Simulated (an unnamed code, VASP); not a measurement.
# TiCl2 (2H-TiCl2 bilayer, 2H (AA')): VASP beside the unnamed code, part 2 of 2

Aim: how closely do two programs agree when they are given the same cell, functional and k mesh? Of the first pair: The structure shown is the start of the unnamed-code relaxation below; VASP solves that cell, so the two are compared at the walk's first step.

VASP 6.6.1 and the unnamed code.

So far: Starting point; the unnamed code: relaxation, PBE with D3(BJ); VASP: single point, PBE with D3(BJ), start cell, pair 1.

**3. VASP: single point, PBE with D3(BJ), start cell, pair 1 (continued)**

Level of this step: PBE with D3(BJ), no spin polarisation; plane waves and PAW (Cl, Ti_sv) (VASP).

Numbers of over 12 decimals in the logs are rounded to 6 here.

OUTCAR, selected parts (step 3):

```text
ion  position               nearest neighbor table
   1  0.333  0.667  0.403-   5 2.56   5 2.56   5 2.56
   2  0.333  0.667  0.469-   5 2.56   5 2.56   5 2.56
   3  0.000  0.000  0.531-   6 2.56   6 2.56   6 2.56
   4  0.000  0.000  0.597-   6 2.56   6 2.56   6 2.56
   5  0.000  0.000  0.436-   2 2.56   1 2.56   2 2.56   1 2.56   2 2.56   1 2.56
   6  0.333  0.667  0.564-   4 2.56   4 2.56   4 2.56   3 2.56   3 2.56   3 2.56

  LATTYP: Found a hexagonal cell.
 ALAT       =     3.3765600000
 C/A-ratio  =    14.9374289217

 Subroutine GETGRP returns: Found 12 space group operations
 (whereof  6 operations were pure point group operations)

The static configuration has the point symmetry C_3v.
 The point group associated with its full space group is D_3d.

 Found     19 irreducible k-points:

   k-points           NKPTS =     19   k-points in BZ     NKDIM =     19   number of bands    NBANDS=     32

   dimension x,y,z NGX =    24 NGY =   24 NGZ =  336
   dimension x,y,z NGXF=    48 NGYF=   48 NGZF=  672

   ENCUT  =  400.0 eV  29.40 Ry    5.42 a.u.   5.51  5.51 82.25*2*pi/ulx,y,z

   NELECT =      52.0000    total number of electrons

 k-points in reciprocal lattice and weights: Automatic mesh
   0.00000000  0.00000000  0.00000000       0.007
   0.08333333  0.00000000  0.00000000       0.042
   0.16666667  0.00000000  0.00000000       0.042
   0.25000000  0.00000000  0.00000000       0.042
   0.33333333  0.00000000  0.00000000       0.042
   0.41666667  0.00000000  0.00000000       0.042
   0.50000000  0.00000000  0.00000000       0.021
   0.08333333  0.08333333  0.00000000       0.042
   0.16666667  0.08333333  0.00000000       0.083
[...]
0.33333333  0.25000000  0.00000000       0.083
   0.33333333  0.33333333  0.00000000       0.014

 dipolmoment           0.000000      0.000000      0.000008 electrons x Angstroem

 average (electrostatic) potential at core
       1 -99.1281       2 -99.1359       3 -99.1358       4 -99.1279       5 -83.8200
       6 -83.8198

 E-fermi :  -1.6899

 k-point     1 :       0.0000    0.0000    0.0000
  band No.  band energies     occupation
    ...
     22      -5.5567      2.00000
     23      -5.5232      2.00000
     24      -5.5232      2.00000
     25      -2.2824      1.99999
     26      -2.1578      1.99983
     27      -1.2175      0.00016
     28      -1.2175      0.00016
     29      -1.1940      0.00010
     30      -1.1940      0.00010
     31      -0.8870      0.00000
    ...

 k-point     2 :       0.0833    0.0000    0.0000
  band No.  band energies     occupation
    ...
     22      -5.7131      2.00000
     23      -5.6342      2.00000
     24      -5.5972      2.00000
     25      -2.2896      1.99999
     26      -2.2032      1.99993
     27      -1.2323      0.00021
     28      -1.2086      0.00013
     29      -1.1913      0.00009
     30      -1.1665      0.00006
     31      -0.9022      0.00000
    ...

 k-point     3 :       0.1667    0.0000    0.0000
  band No.  band energies     occupation
    ...
     22      -5.8699      2.00000
     23      -5.8253      2.00000
     24      -5.7856      2.00000
     25      -2.3544      2.00000
     26      -2.3430      2.00000
     27      -1.2507      0.00031
     28      -1.1507      0.00004
     29      -1.1022      0.00002
     30      -1.0766      0.00001
     31      -0.8759      0.00000
    ...

 Edisp (eV)   -1.53715

  Total      -6.31969    -6.31969    -6.57533    -0.00000     0.00000     0.00000
  in kB     -20.33184   -20.33184   -21.15427    -0.00000     0.00000     0.00000
  external pressure =      -20.61 kB  Pullay stress =        0.00 kB

  energy-cutoff  :      400.00
  volume of cell :      498.00
      direct lattice vectors                 reciprocal lattice vectors
     3.376560000  0.000000000  0.000000000     0.296159405  0.170987697  0.000000000
    -1.688280000  2.924187000  0.000000000     0.000000000  0.341975394  0.000000000
     0.000000000  0.000000000 50.437125000     0.000000000  0.000000000  0.019826665

 POSITION                                       TOTAL-FORCE (eV/Angst)
 -----------------------------------------------------------------------------------
     -0.00000      1.94946     20.35000         0.000000      0.000000      0.942626
     -0.00000      1.94946     23.66856         0.000000     -0.000000     -0.970838
      0.00000      0.00000     26.76856        -0.000000      0.000000      0.970838
      0.00000      0.00000     30.08713        -0.000000     -0.000000     -0.942626
      0.00000      0.00000     22.00928         0.000000      0.000000      0.038324
     -0.00000      1.94946     28.42784        -0.000000      0.000000     -0.038324
 -----------------------------------------------------------------------------------
    total drift:                                0.000001     -0.000000      0.001458

  FREE ENERGIE OF THE ION-ELECTRON SYSTEM (eV)
  ---------------------------------------------------
  free  energy   TOTEN  =       -33.3571571010 eV

  energy  without entropy=      -33.3570446232  energy(sigma->0) =      -33.35710086

 vacuum level on the upper side and lower side of the slab         2.491         2.491

 total charge
# of ion       s       p       d       tot
------------------------------------------
    1        1.601   3.504   0.000   5.106
    2        1.602   3.505   0.000   5.107
    3        1.602   3.505   0.000   5.107
    4        1.601   3.504   0.000   5.106
    5        2.116   6.078   1.880  10.074
    6        2.116   6.078   1.880  10.074
--------------------------------------------------
tot         10.639  26.174   3.760  40.573

[... 3 further parts left out ...]
```

**4. Side by side**

Known differences besides the potentials themselves: the unnamed code cuts the interaction across the vacuum, VASP repeats the sheet with a dipole correction (LDIPOL); the cutoff is 420 eV in the unnamed code and 400 eV in VASP. Total energies have different zeros and are not compared.

Forces (eV/Å; atoms numbered as in POSCAR):

```
atom       unnamed x, y, z          VASP x, y, z
 Cl1   0.000, 0.000, 0.960   0.000, 0.000, 0.943
 Cl2  0.000, 0.000, -0.988  0.000, 0.000, -0.971
 Cl3   0.000, 0.000, 0.988   0.000, 0.000, 0.971
 Cl4  0.000, 0.000, -0.960  0.000, 0.000, -0.943
 Ti5   0.000, 0.000, 0.037   0.000, 0.000, 0.038
 Ti6  0.000, 0.000, -0.037  0.000, 0.000, -0.038
```

The forces differ by 8.0 meV/Å r.m.s., which is 1.8 % of the r.m.s. force of 0.451 eV/Å (both taken over all components). Where the cell holds vacuum, a pressure given here is an average over it and none of the material.

**5. The unnamed code: relaxation, PBE with D3(BJ)**

This run makes the geometry at which the two programs are then compared.

The structure compared here is the end of the unnamed-code relaxation.

This is the run of step 2 again, met here at its other cell.

**6. VASP: single point, PBE with D3(BJ), relaxed cell, pair 2**

The same cell, functional, mesh and smearing now go to VASP, with its own data sets.

The input, INCAR:

```
SYSTEM = TiCl2
PREC = Accurate
ENCUT = 400
EDIFF = 1E-06
NELM = 120
ISMEAR = -1
SIGMA = 0.05
LREAL = .FALSE.
ALGO = Normal
GGA = PE
IVDW = 12
NBANDS = 32
LASPH = .TRUE.
LORBIT = 11
LWAVE = .FALSE.
LCHARG = .FALSE.
ISIF = 2
LDIPOL = .TRUE.
IDIPOL = 3
DIPOL = 0.5 0.5 0.5
LVHAR = .TRUE.
GGA_COMPAT = .FALSE.
EFERMI = MIDGAP
NELMDL = -8
KPAR = 2
```

The input, POSCAR:

```
TiCl2
1.0
    3.2361173838      0.0000000000      0.0000000000
   -1.6180586919      2.8025598640      0.0000000000
    0.0000000000      0.0000000000     50.4371249044
Cl Ti
4 2
Direct
    0.3333333333      0.6666666667      0.4066697507
    0.3333333333      0.6666666667      0.4694715814
    0.0000000000      0.0000000000      0.5305284186
    0.0000000000      0.0000000000      0.5933302493
    0.0000000000      0.0000000000      0.4381219707
    0.3333333333      0.6666666667      0.5618780293
```

The input, KPOINTS:

```
Automatic mesh
0
Gamma
12 12 1
0 0 0
```

The projector-augmented-wave data sets are Cl and Ti_sv (PBE family, release 64).

Command:

```bash
mpirun -np 2 vasp_std
```

Log:

```text
[banner, memory and clock lines left out]
running    2 mpi-ranks, on    1 nodes
[...]
LDA part: xc-table for (Slater+PW92), standard interpolation
 [... a notice as in an earlier step ...]

 POSCAR, INCAR and KPOINTS ok, starting setup
[...]
entering main loop
       N       E                     dE             d eps       ncg     rms          rms(c)
DAV:   1     0.494335907904E+03    0.49434E+03   -0.21139E+04  1544   0.108E+03
DAV:   2     0.451518081798E+02   -0.44918E+03   -0.44201E+03  1704   0.314E+02
DAV:   3    -0.288339890466E+02   -0.73986E+02   -0.73552E+02  1824   0.125E+02
DAV:   4    -0.344226291759E+02   -0.55886E+01   -0.55856E+01  1840   0.335E+01
[...]
DAV:  25    -0.320641563640E+02   -0.13056E-04   -0.91909E-07  1032   0.338E-03    0.212E-03
DAV:  26    -0.320641586689E+02   -0.23049E-05   -0.12916E-07   928   0.227E-03    0.965E-04
DAV:  27    -0.320641594273E+02   -0.75841E-06   -0.85521E-08   888   0.121E-03
   1 F= -.33782236E+02 E0= -.33782224E+02  d E =-.244106E-04
```

Parts of OUTCAR (step 6):

```text
 Edisp (eV)   -1.71808

  Total      -0.09785    -0.09785    -0.02756    -0.00000     0.00000    -0.00000
  in kB      -0.34273    -0.34273    -0.09653    -0.00000     0.00000    -0.00000
  external pressure =       -0.26 kB  Pullay stress =        0.00 kB

 POSITION                                       TOTAL-FORCE (eV/Angst)
 -----------------------------------------------------------------------------------
     -0.00000      1.86837     20.51125        -0.000000     -0.000000     -0.026624
     -0.00000      1.86837     23.67880        -0.000000     -0.000000      0.027961
      0.00000      0.00000     26.75833         0.000000     -0.000000     -0.027961
      0.00000      0.00000     29.92587        -0.000000      0.000000      0.026624
      0.00000      0.00000     22.09761        -0.000000     -0.000000     -0.000332
     -0.00000      1.86837     28.33951         0.000000     -0.000000      0.000332
 -----------------------------------------------------------------------------------
    total drift:                                0.000001     -0.000000      0.000000

  FREE ENERGIE OF THE ION-ELECTRON SYSTEM (eV)
  ---------------------------------------------------
  free  energy   TOTEN  =       -33.7822360287 eV

  energy  without entropy=      -33.7822116181  energy(sigma->0) =      -33.78222382

[... 1 part as in an earlier step ...]

[... 2 further parts left out ...]
[key lines of the parts left out:]
E-fermi :  -1.1413
```

**7. Side by side**

Both answers:

```
              quantity  unnamed  VASP  difference
gap on the k mesh (eV)   0.870  0.870       0.000
```

The largest component of a force difference here is 28 meV/Å. A gap on the mesh is an upper bound, since the band edges may lie between its points. Where the cell holds vacuum, a pressure given here is an average over it and none of the material.

**8. Results**

```yaml
r_m_s_force_difference_single_point_pbe_with_d3_bj_start_cell_pair_1: 1.8 % of the r.m.s. force
r_m_s_force_difference_single_point_pbe_with_d3_bj_relaxed_cell_pair_2: 13 meV/Å
```

What this shows: The r.m.s. force difference is 13 meV/Å (single point, PBE with D3(BJ), relaxed cell, pair 2), beyond the 12 meV/Å picked in this series as the mark of a large difference. What causes the difference of the single point, PBE with D3(BJ), relaxed cell, pair 2 pair stays open here. How closely two codes agree says nothing of how well the functional describes the real material.

[Lines on the potential files, build, host, timing and source positions are cut from VASP's logs without a mark.]

[Logs are printed without paths, hosts, clocks, repeated set-up lines and the standing remarks that a program may print on its own settings, such as how far it seeks lower states.]

[Hosts, paths, dates, database ids (printed as entryN), source tags and the programs' standing remarks are cut or masked in the printed files.]

[VASP runs that did not converge can be left out without a line of their own.]
